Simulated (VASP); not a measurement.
Method: PBE GGA, VASP's PBE PAW potentials (set 64) (plane waves; VASP 6.6.1).

VASP input:

INCAR:
```
SYSTEM=MgB2
PREC=Accurate; ENCUT=520; LREAL=.FALSE.
LASPH=.TRUE.
EDIFF=1E-6; NELM=100; ALGO=Normal
ISMEAR=1; SIGMA=0.1
GGA=PE
ISIF=2
LWAVE=.FALSE.; LCHARG=.FALSE.
```

File KPOINTS:
```
K-points
0
G
10 10 8
```

### POSCAR
```
MgB2
3.1256240
  0.4809839571  -0.8767292547   0.0000000000
  0.4809839571   0.8767292547   0.0000000000
  0.0000000000   0.0000000000   1.1243726053
Mg B
1 2
Cart
  0.0000000000   0.0000000000   0.0000000000
  0.4809839571   0.2922436694   0.5621863026
  0.5100536655  -0.2922436694   0.5621863026
```

POTCAR, in this order: Mg B (PBE.64 set). Program: vasp_std.

Output of the run:

OUTCAR:
```
 ion  position               nearest neighbor table
   1  0.000  0.000  0.000-   3 2.43   3 2.43   2 2.49   2 2.49   2 2.49   2 2.49   2 2.53   2 2.53
                             3 2.54   3 2.54   3 2.54   3 2.54
   2  0.333  0.667  0.500-   3 1.68   3 1.83   3 1.84   1 2.49   1 2.49   1 2.49   1 2.49   1 2.53
                             1 2.53
   3  0.697  0.364  0.500-   2 1.68   2 1.83   2 1.84   1 2.43   1 2.43   1 2.54   1 2.54   1 2.54
                             1 2.54
  LATTYP: Found a base centered orthorhombic cell.
 ALAT       =     3.0067500000
 B/A-ratio  =     1.8227827388
 C/A-ratio  =     1.1688254760
 Subroutine PRICEL returns:
 Original cell was already a primitive cell.
 Subroutine GETGRP returns: Found  2 space group operations
The static configuration has the point symmetry C_1h.
The dynamic configuration has the point symmetry C_1h.
 Subroutine INISYM returns: Found  2 space group operations
 Subroutine IBZKPT returns following result:
 Found    260 irreducible k-points:

 Following reciprocal coordinates:
            Coordinates               Weight
  0.000000  0.000000  0.000000      1.000000
  0.100000 -0.000000  0.000000      2.000000
 -0.000000  0.100000  0.000000      2.000000
...
```

### OSZICAR
```
       N       E                     dE             d eps       ncg     rms          rms(c)
DAV:   1     0.539006468379E+01    0.53901E+01   -0.39112E+03  4408   0.836E+02
DAV:   2    -0.166266555324E+02   -0.22017E+02   -0.20811E+02  6064   0.109E+02
DAV:   3    -0.169116147462E+02   -0.28496E+00   -0.27908E+00  5320   0.149E+01
DAV:   4    -0.169120765360E+02   -0.46179E-03   -0.46174E-03  6408   0.556E-01
DAV:   5    -0.169120769680E+02   -0.43200E-06   -0.43238E-06  5432   0.104E-02    0.526E+00
DAV:   6    -0.154951408505E+02    0.14169E+01   -0.24122E+00  4704   0.866E+00    0.248E+00
DAV:   7    -0.152411615797E+02    0.25398E+00   -0.11025E+00  5360   0.579E+00    0.755E-01
DAV:   8    -0.152391868208E+02    0.19748E-02   -0.14986E-02  4672   0.123E+00    0.157E-01
DAV:   9    -0.152389180767E+02    0.26874E-03   -0.79915E-04  6352   0.221E-01    0.432E-02
DAV:  10    -0.152389161076E+02    0.19691E-05   -0.28600E-05  5504   0.446E-02    0.800E-03
DAV:  11    -0.152389162292E+02   -0.12159E-06   -0.21855E-06  5272   0.130E-02
   1 F= -.15238916E+02 E0= -.15238910E+02  d E =-.195489E-04
```

### OUTCAR
```
------------------------ aborting loop because EDIFF is reached ----------------------------------------
  FORCE on cell =-STRESS in cart. coord.  units (eV):
  Direction    XX          YY          ZZ          XY          YZ          ZX
  --------------------------------------------------------------------------------------
  Total        1.7881108     -1.9245173      0.1654143     -0.1869031      0.0000000      0.0000000
  in kB       98.9369374   -106.4843665      9.1524468    -10.3414289      0.0000000      0.0000000
  external PRESSURE =       0.5350059 kB  Pullay stress =       0.0000000 kB
  volume of cell :       28.96
      direct lattice vectors                 reciprocal lattice vectors
     1.503375000 -2.740326000  0.000000000     0.332585017 -0.182460043  0.000000000
     1.503375000  2.740326000  0.000000000     0.332585017  0.182460043  0.000000000
     0.000000000  0.000000000  3.514366000     0.000000000  0.000000000  0.284546345
 POSITION                                       TOTAL-FORCE (eV/Angst)
 -----------------------------------------------------------------------------------
      0.00000      0.00000      0.00000         0.227618      0.017844      0.000000
      1.50337      0.91344      1.75718         0.746449     -0.226424      0.000000
      1.59424     -0.91344      1.75718        -0.974067      0.208580      0.000000
 -----------------------------------------------------------------------------------
    total drift:                                0.000041     -0.000005      0.000000
  FREE ENERGIE OF THE ION-ELECTRON SYSTEM (eV)
  ---------------------------------------------------
  free  energy   TOTEN  =       -15.2389162292 eV

  energy  without entropy=      -15.2388966803  energy(sigma->0) =      -15.23890971
```
(Selected blocks of OUTCAR.)

The compound is MgB2 in the AlB2 type structure. The cell was not relaxed at this level, atoms are displaced from their ideal sites.
